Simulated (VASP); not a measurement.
VASP runs on CdTe (space group P6_3mc) share one base input (LDA (Ceperley-Alder, Perdew-Zunger), plane waves, VASP's LDA PAW potentials (set 64)) and change the settings named in each case.

KPOINTS:
```
Automatic mesh
0
Gamma
6 6 3
0 0 0
```

INCAR:
```
! general
SYSTEM =CdTe
PREC   =Accurate
ENCUT  =300   ! plane-wave cut-off (eV)
LREAL  =.FALSE.   ! projection in real space or not
LASPH  =.TRUE.   ! aspherical one-centre terms

! electronic loop
EDIFF  =1E-6
NELM   =100   ! most electronic steps
ALGO   =Normal
LMAXMIX=4   ! l cut-off of mixed one-centre charges

! smearing
ISMEAR =0
SIGMA  =0.01

! ions
ISIF   =2

! output
LWAVE  =.FALSE.
LCHARG =.FALSE.
```

File POSCAR:
```
CdTe
1
    4.6332700000     0.0000000000     0.0000000000
   -2.3166350000     4.0125300000     0.0000000000
    0.0000000000     0.0000000000     7.6024300000
Cd Te
2 2
Direct
  0.3333330000   0.6666670000   0.0003600000
  0.6666670000   0.3333330000   0.5003600000
  0.3333330000   0.6666670000   0.3746400000
  0.6666670000   0.3333330000   0.8746400000
```

POTCAR, in this order: Cd Te (LDA.64 set). Program: vasp_std.

```json
[
 {"change": "base run", "E(σ→0) (eV/atom)": "-3.0003", "pressure (GPa)": "-2.57"},
 {"change": "GGA = PS, POTCAR Cd Te (PBE.64 set)", "E(σ→0) (eV/atom)": "-2.7361", "pressure (GPa)": "-1.14"},
 {"change": "GGA_COMPAT = .FALSE., LNONCOLLINEAR = .TRUE., LSORBIT = .TRUE., MAGMOM = 0.0 0.0 0.0 0.0 0.0 0.0 0.0 0.0 0.0 0.0 0.0 0.0, program vasp_ncl", "E(σ→0) (eV/atom)": "-3.0666", "pressure (GPa)": "…"},
 {"change": "KPOINTS 2×2×1 Γ-centred mesh", "E(σ→0) (eV/atom)": "-2.7047", "pressure (GPa)": "-1.39"}
]
```

Problem. What belongs in the gaps?

Solution. 
- GGA_COMPAT = .FALSE., LNONCOLLINEAR = .TRUE., LSORBIT = .TRUE., MAGMOM = 0.0 0.0 0.0 0.0 0.0 0.0 0.0 0.0 0.0 0.0 0.0 0.0, program vasp_ncl, pressure (GPa): -2.52

Energies of different potentials or functionals have different zeros.  Unless said otherwise, spin-orbit coupling is left out, though it shifts the bands of the heavy elements here. At 300 eV the pressure can carry a Pulay error.

Left out are runs that ran out of time, are held back, or changed the cell or the kind of run, fixed moments of cells without a moment, rows past the twelfth, gaps on odd meshes, pressures of charged cells and columns that move by less than the noise.

The structure comes from a computed database's CdTe entry (P6_3mc); how it stands against other phases isn't given here. The cell was not relaxed at this level.
